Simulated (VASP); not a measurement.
DyTe, 2 atoms in the cell. The structure is cubic, space group Fm-3m (No. 225). The conventional cell has a = 6.092 Å, b = 6.092 Å, c = 6.092 Å, α = 90.00°, β = 90.00°, γ = 90.00°. Dy (site symmetry m-3m) has 6 Te at 3.05 Å as nearest neighbours. Te (site symmetry m-3m) is surrounded by 6 Dy at 3.05 Å. The cell comes from a database or a generator and needn't be the stable form of this composition.

- Program: VASP 6.6.1
- Task: single point
- Functional: PBE
- Potentials or basis: VASP PAW PBE potentials, release 64 (Dy, Te)
- Cutoff: 520 eV
- k mesh: 5 × 5 × 5
- Occupations: gaussian, width 0.05 eV
- Spin: collinear spin, zero start
- Starting moments: [0.0, 0.0] μB
- Hubbard terms: Dy f U = 5 eV
- Further INCAR settings: ALGO = Normal; EDIFF = 1e-06; NBANDS = 24

Potentials or basis: VASP PAW PBE potentials, release 64 (Dy, Te).

Run with:

```sh
$ cat potpaw_PBE.64/Dy/POTCAR potpaw_PBE.64/Te/POTCAR > POTCAR
$ mpirun -np 1 vasp_std > vasp.out
```

Hardware: 1 thread of Intel(R) Xeon(R) Platinum 8488C (Sapphire Rapids), on a shared host.

Q: Estimate the wall time of this run.

A: Run time: 100 s on 1 thread of Intel(R) Xeon(R) Platinum 8488C (Sapphire Rapids), on a shared host, peak memory 0.23 GiB. Counts: scf iterations 59, k points 10.
